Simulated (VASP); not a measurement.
Computed with PBEsol GGA, VASP's PBE PAW potentials (set 64) (plane waves; VASP).

VASP input:

**POSCAR**
```
SrSe
1.0
  0.0000000000   3.1019171538   3.1019171538
  3.1019171538   0.0000000000   3.1019171538
  3.1019171538   3.1019171538   0.0000000000
Sr Se
1 1
Cart
  0.0000000000   0.0000000000   0.0000000000
  3.1019171538   3.1019171538   3.1019171538
```

**INCAR**
```
SYSTEM  =  SrSe
PREC  =  Accurate; ENCUT  =  400; LREAL  =  F
LASPH  =  T
EDIFF  =  1E-8; NELM  =  100; ALGO  =  Normal
LMAXMIX  =  4
ISMEAR  =  0; SIGMA  =  0.01
GGA  =  PS
IBRION  =  8; NSW  =  1
LWAVE  =  F; LCHARG  =  F
LEPSILON  =  T
```

File KPOINTS:
```
Automatic mesh
0
Gamma
  7 7 7
```

POTCAR, in this order: Sr_sv Se (PBE.64 set). Program: vasp_std.

Output

### OSZICAR
```
...
RMM:  15    -0.814679584303E+00    0.73323E-06   -0.86402E-06  2060   0.452E-04    0.232E-04
RMM:  16    -0.814679568165E+00    0.16138E-07   -0.23197E-06  1899   0.350E-04    0.950E-05
RMM:  17    -0.814679373806E+00    0.19436E-06   -0.34683E-06  1498   0.290E-04    0.527E-05
RMM:  18    -0.814679326266E+00    0.47540E-07   -0.17562E-06  1384   0.272E-04    0.417E-05
RMM:  19    -0.814679246387E+00    0.79879E-07   -0.19425E-06  1420   0.269E-04    0.110E-05
RMM:  20    -0.814679260493E+00   -0.14106E-07   -0.15588E-06  1129   0.258E-04    0.116E-05
RMM:  21    -0.814679253699E+00    0.67934E-08   -0.16399E-06  1128   0.257E-04    0.852E-06
 Linear response to external field, progress :
  Direction:   3
       N       E                     dE             d eps       ncg     rms          rms(c)
RMM:   1    -0.769339518212E+00   -0.76934E+00   -0.28764E+00  2067   0.419E+00
RMM:   2    -0.810967999701E+00   -0.41628E-01   -0.13267E-01  2000   0.115E+00    0.261E+00
RMM:   3    -0.759713844001E+00    0.51254E-01   -0.92094E-02  1712   0.158E+00    0.147E+00
RMM:   4    -0.792016970705E+00   -0.32303E-01   -0.88527E-02  1768   0.157E+00    0.292E-01
RMM:   5    -0.811323845717E+00   -0.19307E-01   -0.87118E-03  2021   0.492E-01    0.554E-02
RMM:   6    -0.812773885922E+00   -0.14500E-02   -0.25419E-03  2198   0.188E-01    0.587E-02
RMM:   7    -0.813612803085E+00   -0.83892E-03   -0.51284E-04  2101   0.783E-02    0.352E-02
RMM:   8    -0.814623777493E+00   -0.10110E-02   -0.25428E-04  2080   0.429E-02    0.101E-02
RMM:   9    -0.814664876887E+00   -0.41099E-04   -0.84528E-05  2261   0.198E-02    0.295E-03
RMM:  10    -0.814670914559E+00   -0.60377E-05   -0.10573E-04  2302   0.911E-03    0.183E-03
RMM:  11    -0.814676078010E+00   -0.51635E-05   -0.39940E-05  2390   0.438E-03    0.182E-03
RMM:  12    -0.814678143893E+00   -0.20659E-05   -0.19374E-05  2266   0.195E-03    0.140E-03
RMM:  13    -0.814680401958E+00   -0.22581E-05   -0.11541E-05  2207   0.121E-03    0.430E-04
RMM:  14    -0.814680226272E+00    0.17569E-06   -0.65600E-06  2250   0.722E-04    0.306E-04
RMM:  15    -0.814679683082E+00    0.54319E-06   -0.46647E-06  2047   0.446E-04    0.227E-04
RMM:  16    -0.814679651171E+00    0.31912E-07   -0.28693E-06  1855   0.344E-04    0.117E-04
RMM:  17    -0.814679420118E+00    0.23105E-06   -0.29449E-06  1583   0.293E-04    0.592E-05
RMM:  18    -0.814679338636E+00    0.81482E-07   -0.20905E-06  1396   0.271E-04    0.420E-05
RMM:  19    -0.814679270346E+00    0.68290E-07   -0.20070E-06  1368   0.267E-04    0.155E-05
RMM:  20    -0.814679257677E+00    0.12668E-07   -0.19115E-06  1185   0.260E-04    0.109E-05
RMM:  21    -0.814679257296E+00    0.38166E-09   -0.19168E-06  1116   0.258E-04    0.986E-06
 Linear response DOF=           2
 Linear response progress:
  Degree of freedom:   1/  2
       N       E                     dE             d eps       ncg     rms          rms(c)
RMM:   1    -0.290331385444E+00   -0.29033E+00    0.61226E-01  1554   0.489E+00
RMM:   2    -0.292865351196E+00   -0.25340E-02   -0.33440E-02  1689   0.102E+00    0.302E-01
RMM:   3    -0.293905901225E+00   -0.10406E-02   -0.28187E-03  1957   0.332E-01    0.207E-01
RMM:   4    -0.293997787758E+00   -0.91887E-04   -0.43520E-04  1916   0.149E-01    0.486E-02
RMM:   5    -0.294200412661E+00   -0.20262E-03   -0.66788E-05  2113   0.525E-02    0.171E-02
RMM:   6    -0.294286609364E+00   -0.86197E-04   -0.10800E-05  2147   0.217E-02    0.667E-03
RMM:   7    -0.294262832749E+00    0.23777E-04   -0.26803E-06  2237   0.754E-03    0.145E-03
RMM:   8    -0.294253792045E+00    0.90407E-05   -0.85822E-07  2239   0.355E-03    0.483E-04
RMM:   9    -0.294251453104E+00    0.23389E-05   -0.65308E-06  2342   0.178E-03    0.527E-04
RMM:  10    -0.294250569831E+00    0.88327E-06    0.65058E-07  2259   0.877E-04    0.994E-05
RMM:  11    -0.294250848000E+00   -0.27817E-06   -0.30479E-07  2411   0.517E-04    0.606E-05
RMM:  12    -0.294250972205E+00   -0.12421E-06   -0.30984E-07  2392   0.325E-04    0.104E-04
RMM:  13    -0.294250655758E+00    0.31645E-06   -0.45976E-07  2295   0.246E-04    0.618E-05
RMM:  14    -0.294250672520E+00   -0.16762E-07   -0.34968E-07  2383   0.188E-04    0.595E-05
RMM:  15    -0.294250612701E+00    0.59819E-07   -0.39566E-07  2317   0.157E-04    0.512E-05
RMM:  16    -0.294250623352E+00   -0.10650E-07   -0.34126E-07  2314   0.135E-04    0.499E-05
RMM:  17    -0.294250694707E+00   -0.71356E-07   -0.34391E-07  2218   0.123E-04    0.364E-05
RMM:  18    -0.294250735402E+00   -0.40694E-07   -0.31857E-07  2214   0.113E-04    0.202E-05
RMM:  19    -0.294250737225E+00   -0.18230E-08   -0.28880E-07  2265   0.106E-04    0.144E-05
RMM:  20    -0.294250789255E+00   -0.52030E-07   -0.27622E-07  2169   0.102E-04    0.509E-06
RMM:  21    -0.294250815241E+00   -0.25986E-07   -0.26946E-07  2198   0.975E-05    0.144E-06
RMM:  22    -0.294250822715E+00   -0.74746E-08   -0.26227E-07  1923   0.937E-05    0.140E-06
RMM:  23    -0.294250828792E+00   -0.60771E-08   -0.25111E-07  1748   0.917E-05    0.111E-06
RMM:  24    -0.294250831307E+00   -0.25142E-08   -0.25577E-07  1608   0.901E-05    0.154E-06
RMM:  25    -0.294250835102E+00   -0.37954E-08   -0.24500E-07  1593   0.891E-05    0.131E-06
RMM:  26    -0.294250833417E+00    0.16854E-08   -0.24305E-07  1528   0.882E-05    0.228E-06
RMM:  27    -0.294250834643E+00   -0.12266E-08   -0.23567E-07  1516   0.875E-05    0.224E-06
RMM:  28    -0.294250834371E+00    0.27185E-09   -0.23363E-07  1503   0.870E-05    0.251E-06
RMM:  29    -0.294250831218E+00    0.31531E-08   -0.23174E-07  1492   0.866E-05    0.344E-06
RMM:  30    -0.294250832817E+00   -0.15990E-08   -0.23764E-07  1492   0.863E-05    0.347E-06
RMM:  31    -0.294250832787E+00    0.30661E-10   -0.23053E-07  1477   0.861E-05    0.349E-06
RMM:  32    -0.294250832767E+00    0.19658E-10   -0.23024E-07  1474   0.859E-05    0.364E-06
 Linear response progress:
  Degree of freedom:   2/  2
       N       E                     dE             d eps       ncg     rms          rms(c)
RMM:   1    -0.891293964209E-01   -0.89129E-01    0.46772E-02  2096   0.142E+00
RMM:   2    -0.864012479614E-01    0.27281E-02   -0.51432E-03  1780   0.342E-01    0.291E-01
RMM:   3    -0.868838411832E-01   -0.48259E-03   -0.77583E-04  1835   0.104E-01    0.181E-01
RMM:   4    -0.876746115361E-01   -0.79077E-03   -0.29045E-04  1712   0.799E-02    0.187E-02
RMM:   5    -0.875190425157E-01    0.15557E-03   -0.60409E-05  1890   0.286E-02    0.145E-02
RMM:   6    -0.875443481091E-01   -0.25306E-04   -0.10238E-05  2034   0.112E-02    0.476E-03
RMM:   7    -0.875627220415E-01   -0.18374E-04    0.10440E-05  2052   0.470E-03    0.177E-03
RMM:   8    -0.875635221932E-01   -0.80015E-06    0.41916E-06  2164   0.200E-03    0.296E-04
RMM:   9    -0.875643856688E-01   -0.86348E-06    0.13622E-05  2195   0.794E-04    0.148E-04
RMM:  10    -0.875643283212E-01    0.57348E-07    0.21384E-06  2341   0.384E-04    0.116E-04
RMM:  11    -0.875643215335E-01    0.67878E-08    0.25108E-06  2305   0.197E-04    0.986E-05
RMM:  12    -0.875642343847E-01    0.87149E-07    0.57718E-07  2193   0.146E-04    0.473E-05
RMM:  13    -0.875642741998E-01   -0.39815E-07    0.58962E-07  2246   0.106E-04    0.748E-06
RMM:  14    -0.875642785157E-01   -0.43159E-08    0.42297E-07  2290   0.870E-05    0.547E-06
RMM:  15    -0.875642722757E-01    0.62400E-08    0.33241E-07  2215   0.789E-05    0.292E-06
RMM:  16    -0.875642730125E-01   -0.73681E-09    0.27342E-07  1927   0.759E-05    0.131E-06
RMM:  17    -0.875642728174E-01    0.19509E-09    0.26673E-07  1653   0.747E-05    0.551E-07
RMM:  18    -0.875642730008E-01   -0.18336E-09    0.25529E-07  1585   0.743E-05    0.156E-07
RMM:  19    -0.875642729820E-01    0.18755E-10    0.25384E-07  1450   0.741E-05    0.825E-08
 Linear response finished
```

### OUTCAR
```
------------------------ aborting loop because EDIFF is reached ----------------------------------------

 HEAD OF MICROSCOPIC STATIC DIELECTRIC TENSOR (INDEPENDENT PARTICLE, excluding Hartree and local field effects)
 ------------------------------------------------------
           5.959367     0.000000    -0.000000
           0.000000     5.959367    -0.000000
           0.000000     0.000000     5.959367
 ------------------------------------------------------

 MACROSCOPIC STATIC DIELECTRIC TENSOR (including local field effects in DFT)
 ------------------------------------------------------
           5.456396    -0.000000    -0.000000
          -0.000000     5.456396    -0.000000
          -0.000000     0.000000     5.456396
 ------------------------------------------------------

 PIEZOELECTRIC TENSOR (including local field effects)  for field in x, y, z        (e  Angst)
          XX          YY          ZZ          XY          YZ          ZX
  --------------------------------------------------------------------------------
  x     0.00000     0.00000     0.00000     0.00000     0.00000     0.00000
  y     0.00000     0.00000     0.00000     0.00000     0.00000     0.00000
  z     0.00000     0.00000     0.00000     0.00000     0.00000     0.00000

 PIEZOELECTRIC TENSOR (including local field effects)  for field in x, y, z        (C/m^2)
          XX          YY          ZZ          XY          YZ          ZX
  --------------------------------------------------------------------------------
  x     0.00000     0.00000     0.00000     0.00000     0.00000     0.00000
  y     0.00000     0.00000     0.00000     0.00000     0.00000     0.00000
  z     0.00000     0.00000     0.00000     0.00000     0.00000     0.00000

 BORN EFFECTIVE CHARGES (including local field effects) (in |e|, cummulative output)
 ---------------------------------------------------------------------------------
 ion    1
    1     2.39569     0.00000     0.00000
    2     0.00000     2.39569     0.00000
    3     0.00000     0.00000     2.39569
 ion    2
    1    -2.39569     0.00000     0.00000
    2     0.00000    -2.39569     0.00000
    3     0.00000     0.00000    -2.39569

   1 f  =    4.100702 THz    25.765468 2PiTHz  136.784682 cm-1    16.959131 meV
             X         Y         Z           dx          dy          dz
      0.000000  0.000000  0.000000     0.000000    0.688391    0.000000
      3.101917  3.101917  3.101917     0.000000   -0.725340    0.000000

   2 f  =    4.100702 THz    25.765468 2PiTHz  136.784682 cm-1    16.959131 meV
             X         Y         Z           dx          dy          dz
      0.000000  0.000000  0.000000    -0.688391    0.000000    0.000000
      3.101917  3.101917  3.101917     0.725340    0.000000    0.000000

   3 f  =    4.100702 THz    25.765468 2PiTHz  136.784682 cm-1    16.959131 meV
             X         Y         Z           dx          dy          dz
      0.000000  0.000000  0.000000     0.000000    0.000000   -0.688391
      3.101917  3.101917  3.101917     0.000000    0.000000    0.725340

   4 f/i=    0.000512 THz     0.003216 2PiTHz    0.017072 cm-1     0.002117 meV
             X         Y         Z           dx          dy          dz
      0.000000  0.000000  0.000000     0.725340    0.000000    0.000000
      3.101917  3.101917  3.101917     0.688391    0.000000    0.000000

   5 f/i=    0.000512 THz     0.003216 2PiTHz    0.017072 cm-1     0.002117 meV
             X         Y         Z           dx          dy          dz
      0.000000  0.000000  0.000000     0.000000   -0.725340    0.000000
      3.101917  3.101917  3.101917     0.000000   -0.688391    0.000000

   6 f/i=    0.000512 THz     0.003216 2PiTHz    0.017072 cm-1     0.002117 meV
             X         Y         Z           dx          dy          dz
      0.000000  0.000000  0.000000     0.000000    0.000000    0.725340
      3.101917  3.101917  3.101917     0.000000    0.000000    0.688391

 MACROSCOPIC STATIC DIELECTRIC TENSOR IONIC CONTRIBUTION
 ------------------------------------------------------
           6.088505    -0.000000    -0.000000
          -0.000000     6.088505     0.000000
          -0.000000     0.000000     6.088505
 ------------------------------------------------------

 ELASTIC MODULI CONTR FROM IONIC RELAXATION (kBar)
 Direction    XX          YY          ZZ          XY          YZ          ZX
 --------------------------------------------------------------------------------
 XX           0.0000      0.0000      0.0000      0.0000      0.0000      0.0000
 YY           0.0000      0.0000      0.0000      0.0000      0.0000      0.0000
 ZZ           0.0000      0.0000      0.0000      0.0000      0.0000      0.0000
 XY           0.0000      0.0000      0.0000      0.0000      0.0000      0.0000
 YZ           0.0000      0.0000      0.0000      0.0000      0.0000      0.0000
 ZX           0.0000      0.0000      0.0000      0.0000      0.0000      0.0000
 --------------------------------------------------------------------------------

 PIEZOELECTRIC TENSOR IONIC CONTR  for field in x, y, z        (C/m^2)
          XX          YY          ZZ          XY          YZ          ZX
  --------------------------------------------------------------------------------
  x     0.00000     0.00000     0.00000     0.00000     0.00000     0.00000
  y     0.00000     0.00000     0.00000     0.00000     0.00000     0.00000
  z     0.00000     0.00000     0.00000     0.00000     0.00000     0.00000
```
(Selected blocks of OUTCAR.)

The dielectric response may not be converged in the k-mesh; for small gaps it tends to come out too large.

The compound is SrSe in the rock salt structure. It was relaxed first.
